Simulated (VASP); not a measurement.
Set up this calculation in VASP 6.6.1, as the native input.

| Item | Value |
| --- | --- |
| Task | single point |
| Functional | PBE |
| Potentials or basis | VASP PAW PBE potentials, release 64 (Cu, Ru_pv) |
| Cutoff | 520 eV |
| k mesh | 4 × 4 × 4 |
| Occupations | gaussian, width 0.1 eV |
| Spin | no spin polarisation |
| Dipole correction | no |
| Further INCAR settings | ALGO = Fast; EDIFF = 1e-06; NBANDS = 49 |

The structure of Cu6Ru lies in POSCAR:

```
Cu6Ru
1.0
   -3.4333245489      3.4333245489      3.4333245489
    3.4333245489     -3.4333245489      3.4333245489
    3.4333245489      3.4333245489     -3.4333245489
Cu Ru
6 1
Direct
    0.0000000000      0.3365623649      0.3365623649
    0.0000000000      0.6634376351      0.6634376351
    0.3365623649      0.0000000000      0.3365623649
    0.6634376351      0.0000000000      0.6634376351
    0.3365623649      0.3365623649      0.0000000000
    0.6634376351      0.6634376351      0.0000000000
    0.0000000000      0.0000000000      0.0000000000
```

The cell was built by a generator and needn't be a form met in nature.

The cell isn't the ideal one: species swapped into the RhF6 type (Im-3m, No. 229).

The input as run:

INCAR

```
SYSTEM = Cu6Ru
ALGO = Fast ; EDIFF = 1E-6
ENCUT = 520 ; GGA = PE
ISIF = 2 ; ISMEAR = 0
LASPH = .True. ; LCHARG = .False.
LREAL = .False. ; LWAVE = .False.
NBANDS = 49 ; NELM = 80
PREC = Accurate ; SIGMA = 0.1
```

KPOINTS

```
k-points
0
Gamma
  4 4 4
  0 0 0
```

Potentials or basis: VASP PAW PBE potentials, release 64 (Cu, Ru_pv).

Command:

```sh
$ cat potpaw_PBE.64/Cu/POTCAR potpaw_PBE.64/Ru_pv/POTCAR > POTCAR
$ mpirun -np 1 vasp_std > vasp.out
```

It gave:

```
Pressure               : 0.2 GPa
Largest force          : 0.007 eV/Å
Band gap on the k mesh : none (metal or under the smearing width)
```

Wall time 68 s on 1 thread of Intel(R) Xeon(R) 6975P-C (Granite Rapids), with other jobs on the host, peak memory 0.34 GiB.
